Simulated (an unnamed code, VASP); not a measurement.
## B2O3 (boron oxide glass): VASP beside the unnamed code

Aim: how closely do two programs agree when they are given the same cell, functional and k mesh? The cell is taken from a series of runs on this material, whose earlier steps may have relaxed or scaled it; both programs get it as it stands.

Method: plane waves, with VASP 6.6.1 beside it; single point at PBE, in the unnamed code.

### 1. The structure

The cell holds 75 atoms: 30 B and 45 O. Cell: a = 9.895 Å, b = 9.895 Å, c = 9.895 Å, α = 90.0°, β = 90.0°, γ = 90.0°. As first built, before any earlier steps moved the atoms: 75 atoms (30 B, 45 O) placed at random at 1.79 g/cm^3 and pushed apart to contact distance.

### 2. The unnamed code: relaxation, PBE

The unnamed code runs on its default PAW (the set named soft_2) files.

This run makes the geometry at which the two programs are then compared.

input.yaml reads:

```yaml
crystal:
  lattice:
    - [9.8947, 0.0, 0.0]
    - [0.0, 9.8947, 0.0]
    - [0.0, 0.0, 9.8947]
  atoms:
    - { symbol: B, position: [0.23645, 0.33352, 0.89236] }
    - { symbol: B, position: [0.77334, 0.40743, 0.38329] }
    - { symbol: B, position: [0.37318, 0.88876, 0.7311] }
    - { symbol: B, position: [0.11373, 0.43969, 0.70529] }
    - { symbol: B, position: [0.3262, 0.51715, 0.77601] }
    - { symbol: B, position: [0.97968, 0.70964, 0.90753] }
    - { symbol: B, position: [0.62235, 0.22635, 0.98428] }
    - { symbol: B, position: [0.90171, 0.02684, 0.14847] }
    - { symbol: B, position: [0.96683, 0.5169, 0.51678] }
    - { symbol: B, position: [0.62832, 0.35892, 0.60665] }
    - { symbol: B, position: [0.63079, 0.65564, 0.39246] }
    - { symbol: B, position: [0.85883, 0.03863, 0.6785] }
    - { symbol: B, position: [0.57848, 0.54527, 0.79626] }
    - { symbol: B, position: [0.55426, 0.85474, 0.55026] }
    - { symbol: B, position: [0.02991, 0.7354, 0.40091] }
    - { symbol: B, position: [0.13867, 0.15434, 0.40878] }
    - { symbol: B, position: [0.65716, 0.15681, 0.52692] }
    - { symbol: B, position: [0.01212, 0.77649, 0.14162] }
    - { symbol: B, position: [0.70972, 0.05598, 0.29558] }
    - { symbol: B, position: [0.32756, 0.63117, 0.27164] }
    - { symbol: B, position: [0.16458, 0.8285, 0.8148] }
    - { symbol: B, position: [0.63823, 0.85035, 0.12749] }
    - { symbol: B, position: [0.82585, 0.10446, 0.9156] }
    - { symbol: B, position: [0.72485, 0.42803, 0.12936] }
    - { symbol: B, position: [0.74411, 0.64889, 0.98088] }
    - { symbol: B, position: [0.27554, 0.21985, 0.29425] }
    - { symbol: B, position: [0.34565, 0.91166, 0.96123] }
    - { symbol: B, position: [0.37099, 0.23241, 0.06565] }
    - { symbol: B, position: [0.01836, 0.96006, 0.51785] }
    - { symbol: B, position: [0.41433, 0.81948, 0.18053] }
    - { symbol: O, position: [0.84601, 0.07907, 0.26713] }
    - { symbol: O, position: [0.06694, 0.86602, 0.43342] }
    - { symbol: O, position: [0.62514, 0.0909, 0.40119] }
    - { symbol: O, position: [0.12634, 0.34014, 0.8062] }
    - { symbol: O, position: [0.68386, 0.34961, 0.02417] }
    - { symbol: O, position: [0.63989, 0.45392, 0.70786] }
    - { symbol: O, position: [0.48744, 0.2017, 0.99442] }
    - { symbol: O, position: [0.00333, 0.70045, 0.26383] }
    - { symbol: O, position: [0.46924, 0.91405, 0.63457] }
    - { symbol: O, position: [0.89904, 0.10254, 0.02806] }
    - { symbol: O, position: [0.04855, 0.7612, 0.80002] }
    - { symbol: O, position: [0.9733, 0.90931, 0.14606] }
    - { symbol: O, position: [0.21706, 0.53805, 0.69214] }
    - { symbol: O, position: [0.32477, 0.43468, 0.89131] }
    - { symbol: O, position: [0.72427, 0.36922, 0.26029] }
    - { symbol: O, position: [0.39767, 0.91186, 0.08634] }
    - { symbol: O, position: [0.88398, 0.47864, 0.41591] }
    - { symbol: O, position: [0.69469, 0.14255, 0.89854] }
    - { symbol: O, position: [0.14714, 0.16033, 0.26643] }
    - { symbol: O, position: [0.34352, 0.51055, 0.29323] }
    - { symbol: O, position: [0.53533, 0.76442, 0.20724] }
    - { symbol: O, position: [0.43757, 0.91484, 0.85121] }
    - { symbol: O, position: [0.24607, 0.85164, 0.70104] }
    - { symbol: O, position: [0.92811, 0.92947, 0.61572] }
    - { symbol: O, position: [0.21501, 0.88407, 0.93206] }
    - { symbol: O, position: [0.37007, 0.24811, 0.20496] }
    - { symbol: O, position: [0.25961, 0.22938, 0.4365] }
    - { symbol: O, position: [0.02674, 0.64038, 0.50721] }
    - { symbol: O, position: [0.72294, 0.32645, 0.50249] }
    - { symbol: O, position: [0.5538, 0.23425, 0.61115] }
    - { symbol: O, position: [0.64774, 0.97957, 0.1907] }
    - { symbol: O, position: [0.76461, 0.55772, 0.10602] }
    - { symbol: O, position: [0.7509, 0.0844, 0.60671] }
    - { symbol: O, position: [0.64041, 0.53379, 0.4205] }
    - { symbol: O, position: [0.05574, 0.0956, 0.50415] }
    - { symbol: O, position: [0.3035, 0.75986, 0.24917] }
    - { symbol: O, position: [0.61812, 0.61745, 0.89874] }
    - { symbol: O, position: [0.61953, 0.7755, 0.47189] }
    - { symbol: O, position: [0.8551, 0.66576, 0.88635] }
    - { symbol: O, position: [0.25182, 0.2372, 0.9904] }
    - { symbol: O, position: [0.89344, 0.06731, 0.80447] }
    - { symbol: O, position: [0.70658, 0.79055, 0.03247] }
    - { symbol: O, position: [0.00483, 0.43128, 0.62086] }
    - { symbol: O, position: [0.03701, 0.71598, 0.03275] }
    - { symbol: O, position: [0.44219, 0.58002, 0.73607] }
kpoints:
  mp_grid: { grid: [1, 1, 1] }
hamiltonian:
  xc: pbe
scf:
  occupations: { method: fixed }
output:
  forces: true
  stress: true
relax:
  f_tol: 0.04
  max_steps: 60
  cell: { stress_tol: 0.1, fix: [alpha, beta, gamma] }
```

Run with:

```sh
$ dft run input.yaml --threads 4 --pin off --max-ram 15360MiB --backend cpu --events-out ev --progress --plain --runs-dir out
```

Numbers of over 12 decimals in the logs are rounded to 6 here.

What it wrote:

```text
The last accepted step is kept in <dir> (removed where the run ends without a failure and the disk answers)
Engine: dft, x86_64-unknown-linux-gnu
Pseudopotentials: kind: paw
Pseudopotential: B, paw, valence charge 3, recommended cutoff 420 eV (normal), B.paw
Pseudopotential: O, paw, valence charge 6, recommended cutoff 420 eV (normal), O.paw
Functional definition: PBE
  parameter kappa = 0.804
  parameter beta = 0.066725
  exchange = pbe_x(kappa = kappa, mu = beta*pi^2/3)
  correlation = pbe_c(beta = beta)
Crystal: 75 atoms, lattice volume = 968.741 Å³
Basis set: ecut = 420 eV, 18949 PW (Γ), exchange–correlation on 144×144×144 points (8 copies of the dense FFT grid, shifted against one another)
Bands: 255, of which v1, the nominal top of the filled ones, is band 180 counted from 1 (179 counted from 0)
Symmetry: 1 space group operations
Space group: P1 (ITA 1), of the structure as read, at distance tolerance 9.9e-5 Å
k-points: 1
Non-local potential: B, projectors of the file, l = 0: 2, l = 1: 2, l = 2: 1
Non-local potential: O, projectors of the file, l = 0: 2, l = 1: 2, l = 2: 1
PAW form: soft (Blöchl's): semilocal exchange-correlation on the pseudo side does not see the compensation charge
PAW one-centre angular grid: B, 110 points (default); XC on 64 Gauss nodes
PAW one-centre angular grid: O, 110 points (default); XC on 64 Gauss nodes
Initial density: superposition of atomic densities (neutral atoms: chi_scale 0, normalization atom), corrected by the library's trained network
Initial wavefunctions: pseudopotential atomic-orbital guess
Functional: x = pbe(κ = 0.804, μ = 0.219515), c = pbe(β = 0.066725)
SCF iter   1: F=—  HF=-30261.860589 eV  |F-HF|=—  |Δ(HF+E_count)|=         —  Δρ=4.95e-3  dr2=3.31e-1  ethr=1.77e-3  ⟨swp⟩=6.0  Hψ=834  notcnv=0  defer=73
preconditioner: auto → Resta (q_TF=auto, 2.313 Å⁻¹)  ε∞=2.8  [insulator: Δε(μ)=2.271 eV  Ē_g=16.645 eV  n_scr=202 (ndim 8)  ℏωp=22.6 eV  f_vac=0.256  ε∞_Penn≈2.8]
SCF iter   2: F=—  HF=-30261.808688 eV  |F-HF|=—  |Δ(HF+E_count)|=   5.19e-2  Δρ=2.47e-3  dr2=7.72e-2  ethr=9.21e-5  ⟨swp⟩=3.0  Hψ=402  notcnv=0  defer=73
SCF iter   3: F=—  HF=-30261.801785 eV  |F-HF|=—  |Δ(HF+E_count)|=   6.90e-3  Δρ=1.31e-3  dr2=2.26e-2  ethr=2.14e-5  ⟨swp⟩=3.0  Hψ=324  notcnv=0  defer=50
automatic band count: iteration 3 solves 232 bands in place of 255: the levels show a gap, and the empty bands left out lie too high to hold charge; the band table lists the bands solved (type scf.n_extra_bands for more)
SCF iter   4: F=—  HF=-30261.797719 eV  |F-HF|=—  |Δ(HF+E_count)|=   4.07e-3  Δρ=5.08e-4  dr2=3.24e-3  ethr=6.29e-6  ⟨swp⟩=3.0  Hψ=362  notcnv=0  defer=50
SCF iter   5: F=—  HF=-30261.797331 eV  |F-HF|=—  |Δ(HF+E_count)|=   3.87e-4  Δρ=3.37e-4  dr2=1.08e-3  ethr=8.99e-7  ⟨swp⟩=3.0  Hψ=361  notcnv=0  defer=50
SCF iter   6: F=—  HF=-30261.797163 eV  |F-HF|=—  |Δ(HF+E_count)|=   1.69e-4  Δρ=8.97e-5  dr2=7.97e-5  ethr=3.00e-7  ⟨swp⟩=2.0  Hψ=360  notcnv=0  defer=50
SCF iter   7: F=—  HF=-30261.798451 eV  |F-HF|=—  |Δ(HF+E_count)|=   1.29e-3  Δρ=4.77e-5  dr2=1.91e-5  ethr=2.21e-8  ⟨swp⟩=2.0  Hψ=412  notcnv=0  defer=50
SCF iter   8: F=—  HF=-30261.798450 eV  |F-HF|=—  |Δ(HF+E_count)|=   1.08e-6  Δρ=1.37e-5  dr2=1.77e-6  ethr=5.30e-9  ⟨swp⟩=2.0  Hψ=362  notcnv=0  defer=50
SCF iter   9: F=—  HF=-30261.798451 eV  |F-HF|=—  |Δ(HF+E_count)|=   5.51e-7  Δρ=6.63e-6  dr2=4.06e-7  ethr=4.92e-10  ⟨swp⟩=2.0  Hψ=325  notcnv=0  defer=50
SCF iter  10: F=—  HF=-30261.798451 eV  |F-HF|=—  |Δ(HF+E_count)|=   3.69e-8  Δρ=3.70e-6  dr2=1.20e-7  ethr=2.78e-11  ⟨swp⟩=5.0  Hψ=737  notcnv=0
SCF iter  11: F=-30261.798451 eV  HF=-30261.798451 eV  |F-HF|=6.26e-10  |Δ(HF+E_count)|=   5.26e-9  Δρ=1.04e-6  dr2=1.02e-8  ethr=2.78e-11  ⟨swp⟩=4.0  Hψ=637  notcnv=0
SCF 1 converged in 11 iterations: F = -30261.798451 eV  dr2 = 1.02e-8
  greatest PAW one-centre occupation: 0.881 electrons in one spin orbital (limit 2), on the O atom at site 49 (counted from 0), in its partial waves of l = 0
relax step   1: F+E_penalty+E_count = -30261.79845058 eV  Δ(F+E_penalty+E_count) = +0.000e0 eV  max|allowed force component| = 5.439e0 eV/Å  Δτ_max = 0.0000 Å  P = +0.066 GPa  Ω = 968.741 Å³  fix = [alpha, beta, gamma]  reactions: alpha -0.048, beta -0.057, gamma -0.762 GPa/rad  (11 SCF iters, dr2 threshold 1.00e-7 eV, accepted)
Crystal: 75 atoms, lattice volume = 977.984 Å³
Basis set: ecut = 420 eV, 19181 PW (Γ), exchange–correlation on 144×144×144 points (8 copies of the dense FFT grid, shifted against one another)
Initial density: handed on by an earlier stage of this run
Initial wavefunctions: those handed on with the density
iter 1 solved again at ethr=6.22e-4 eV; its pass at ethr=3.10e-3 eV (dr2=2.24e0 eV) is discarded
SCF iter   1: F=—  HF=-30265.395893 eV  |F-HF|=—  |Δ(HF+E_count)|=         —  Δρ=2.04e-2  dr2=2.27e0  ethr=6.22e-4  ⟨swp⟩=1.0  Hψ=871  notcnv=0  defer=49
[...]
atom  39  O     -0.00266505     0.00902636     0.00961554
  atom  40  O      0.00349299    -0.00416535    -0.00393490
  atom  41  O      0.00028112     0.00060095    -0.00012815
  atom  42  O     -0.00393330    -0.00421148    -0.00109158
  atom  43  O      0.00300826     0.00621470     0.00185961
  atom  44  O      0.00248528     0.00054730     0.00036565
  atom  45  O      0.00584793     0.00979158    -0.00482324
  atom  46  O      0.00264559    -0.00135060    -0.00742121
  atom  47  O     -0.00717871     0.00000387    -0.00264501
  atom  48  O      0.00357466     0.00671618     0.00057156
  atom  49  O      0.00485987     0.01036409     0.00848086
  atom  50  O     -0.00176125    -0.00341783     0.00037420
  atom  51  O     -0.00916510    -0.00045399     0.00354978
  atom  52  O      0.00664342    -0.00053848    -0.00202771
  atom  53  O     -0.00144525     0.00627767     0.00165661
  atom  54  O     -0.00587618    -0.00019943    -0.00968920
  atom  55  O     -0.00519158    -0.00916093    -0.00106889
  atom  56  O      0.00010604     0.00552731     0.00975605
  atom  57  O      0.00304582     0.00789951     0.00923398
  atom  58  O      0.00362504     0.00121330     0.00887253
  atom  59  O      0.00802960    -0.00735420    -0.00996567
  atom  60  O      0.00253037    -0.00440170     0.00422721
  atom  61  O     -0.00394445     0.00083292     0.00213174
  atom  62  O     -0.00775625     0.00270349     0.00329712
[...]
atom  68  O      0.00622021    -0.00363358     0.00044870
  atom  69  O      0.00050316     0.00178805     0.00125044
  atom  70  O     -0.00495859     0.00000759    -0.00788243
  atom  71  O      0.00032158     0.00917880    -0.00274487
  atom  72  O     -0.00571686    -0.00288086     0.00084697
  atom  73  O     -0.00935407    -0.00239019    -0.00647727
  atom  74  O      0.00108922    -0.01104257     0.00226889
  atom  75  O     -0.00026160     0.01806761    -0.00555248
  max |Σ_I F_I| component: 9.94e-6 eV/Å
--- Stress (GPa, compression-positive) ---
        0.069767      -0.240518       0.748690
       -0.240516      -0.001348      -0.514635
        0.748700      -0.514639      -0.024366
  P = ⅓ Tr σ = 0.0147 GPa (0.147 kbar)
--- Relaxed structure (57 steps of the walk, 52 accepted, 3 SCFs on fresh bases) ---
  F+E_penalty+E_count = -30272.29092539 eV   max|allowed force component| = 2.217e-2 eV/Å   (the final SCF, on the basis selected at the relaxed cell)
  cell:  # Å, volume = 1001.1810 Å³
    - [10.621291, 0, 0]
    - [0, 9.909833, 0]
    - [0, 0, 9.511936]
  atoms:
    - { symbol: B, position: [0.272814, 0.315049, 0.867537] }
    - { symbol: B, position: [0.813447, 0.454524, 0.386698] }
    - { symbol: B, position: [0.349703, 0.917455, 0.726689] }
    - { symbol: B, position: [0.161957, 0.418185, 0.676102] }
    - { symbol: B, position: [0.359959, 0.507655, 0.748591] }
    - { symbol: B, position: [0.947129, 0.778146, 0.914838] }
    - { symbol: B, position: [0.625846, 0.263627, 0.983349] }
    - { symbol: B, position: [0.834246, 0.043562, 0.194498] }
    - { symbol: B, position: [1.025440, 0.510971, 0.486262] }
    - { symbol: B, position: [0.674826, 0.400227, 0.598741] }
    - { symbol: B, position: [0.494715, 0.707643, 0.388940] }
    - { symbol: B, position: [0.860018, 0.049483, 0.687320] }
    - { symbol: B, position: [0.579241, 0.561491, 0.785899] }
    - { symbol: B, position: [0.494804, 0.946782, 0.518127] }
    - { symbol: B, position: [0.053777, 0.750497, 0.405855] }
    - { symbol: B, position: [0.184626, 0.162840, 0.375390] }
    - { symbol: B, position: [0.659176, 0.139032, 0.562512] }
    - { symbol: B, position: [-0.037286, 0.830450, 0.183100] }
    - { symbol: B, position: [0.635488, 0.033857, 0.317263] }
    - { symbol: B, position: [0.403628, 0.487559, 0.333815] }
    - { symbol: B, position: [0.155885, 0.817641, 0.806209] }
    - { symbol: B, position: [0.605599, 0.825943, 0.165935] }
    - { symbol: B, position: [0.823793, 0.127316, 0.934520] }
    - { symbol: B, position: [0.723217, 0.458970, 0.133726] }
    - { symbol: B, position: [0.732647, 0.672746, 0.976850] }
    - { symbol: B, position: [0.328816, 0.246190, 0.301601] }
    - { symbol: B, position: [0.348751, 0.780678, 0.927045] }
    - { symbol: B, position: [0.402203, 0.214084, 0.044736] }
    - { symbol: B, position: [0.037490, 0.997297, 0.495828] }
    - { symbol: B, position: [0.433505, 0.649240, 0.148293] }
    - { symbol: O, position: [0.742220, 0.099805, 0.287167] }
    - { symbol: O, position: [0.085003, 0.874981, 0.455363] }
    - { symbol: O, position: [0.581268, 0.050514, 0.458868] }
    - { symbol: O, position: [0.169502, 0.318516, 0.778306] }
    - { symbol: O, position: [0.639994, 0.378034, 0.060183] }
    - { symbol: O, position: [0.633824, 0.448632, 0.723513] }
    - { symbol: O, position: [0.512756, 0.200383, 0.966699] }
    - { symbol: O, position: [0.015120, 0.734292, 0.268631] }
    - { symbol: O, position: [0.423446, 0.983298, 0.626218] }
    - { symbol: O, position: [0.863540, 0.098391, 0.069623] }
    - { symbol: O, position: [0.029687, 0.801888, 0.802192] }
    - { symbol: O, position: [0.890630, 0.930622, 0.248039] }
    - { symbol: O, position: [0.256096, 0.514357, 0.662220] }
    - { symbol: O, position: [0.365197, 0.413565, 0.854918] }
    - { symbol: O, position: [0.745258, 0.419192, 0.271209] }
    - { symbol: O, position: [0.412938, 0.728151, 0.038739] }
    - { symbol: O, position: [0.939700, 0.473789, 0.384416] }
    - { symbol: O, position: [0.725693, 0.209513, 0.907314] }
    - { symbol: O, position: [0.190672, 0.265780, 0.278382] }
    - { symbol: O, position: [0.384039, 0.364207, 0.377995] }
    - { symbol: O, position: [0.530054, 0.714029, 0.239817] }
    - { symbol: O, position: [0.411429, 0.872969, 0.844850] }
    - { symbol: O, position: [0.222306, 0.899616, 0.711227] }
    - { symbol: O, position: [0.942448, 1.001382, 0.593391] }
[...]
- { symbol: O, position: [0.508972, 0.817963, 0.470333] }
    - { symbol: O, position: [0.836609, 0.716192, 0.889791] }
    - { symbol: O, position: [0.288859, 0.219506, 0.968577] }
    - { symbol: O, position: [0.891149, 0.069899, 0.825289] }
    - { symbol: O, position: [0.683357, 0.800973, 0.064442] }
    - { symbol: O, position: [0.060585, 0.418024, 0.586727] }
    - { symbol: O, position: [-0.016112, 0.827618, 0.043448] }
    - { symbol: O, position: [0.458267, 0.595438, 0.735648] }
```

Wall time 2.5 min (4 threads of Intel Xeon 6975P-C (Granite Rapids), shared host); peak memory 1.1 GiB.

(Part 1 of 2 ends here.)

[Lines on the potential files, build, host, timing and source positions are cut from VASP's logs without a mark.]

[Logs are printed without paths, hosts, clocks, repeated set-up lines and the standing remarks that a program may print on its own settings, such as how far it seeks lower states.]

[Hosts, paths, dates, database ids (printed as entryN), source tags and the programs' standing remarks are cut or masked in the printed files.]
